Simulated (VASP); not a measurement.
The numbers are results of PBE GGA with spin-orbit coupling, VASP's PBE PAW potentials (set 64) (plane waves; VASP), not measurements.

VASP ran on this input.

### INCAR
```
SYSTEM  =  LiI
PREC  =  Accurate; ENCUT  =  520; LREAL  =  .False.
LASPH  =  .True.
EDIFF  =  1E-6; NELM  =  100; ALGO  =  Normal
LMAXMIX  =  4
ISMEAR  =  0; SIGMA  =  0.05
GGA  =  PE; GGA_COMPAT  =  .False.
MAGMOM  =  6*0; LSORBIT  =  .True.
ISIF  =  2
LWAVE  =  .False.; LCHARG  =  .False.
```

**POSCAR**
```
LiI
3.010
  0.0000000000   1.0000000000   1.0000000000
  1.0000000000   0.0000000000   1.0000000000
  1.0000000000   1.0000000000   0.0000000000
Li I
1 1
Cartesian
  0.0000000000   0.0000000000   0.0000000000
  1.0000000000   1.0000000000   1.0000000000
```

File KPOINTS:
```
kpoints
0
Gamma
7 7 7
0 0 0
```

POTCAR, in this order: Li_sv I (PBE.64 set). Program: vasp_ncl.

What will the output report for the number of irreducible k-points (NKPTS), number of bands (NBANDS), largest plane-wave count, number of space-group operations, FFT grid (NGX, NGY, NGZ)?

| Quantity | Result |
|---|---|
| number of irreducible k-points (NKPTS) | 20 |
| number of bands (NBANDS) | 18 |
| largest plane-wave count | 2966 |
| number of space-group operations | 48 |
| FFT grid (NGX, NGY, NGZ) | 32 × 32 × 32 |

The compound is LiI in the rock salt structure. The cell was not relaxed at this level. The run is one of a series of settings (GGA_COMPAT = .FALSE., LSORBIT = .TRUE., MAGMOM = 0 0 0 0 0 0, program vasp_ncl against the base run), some of them coarse on purpose.
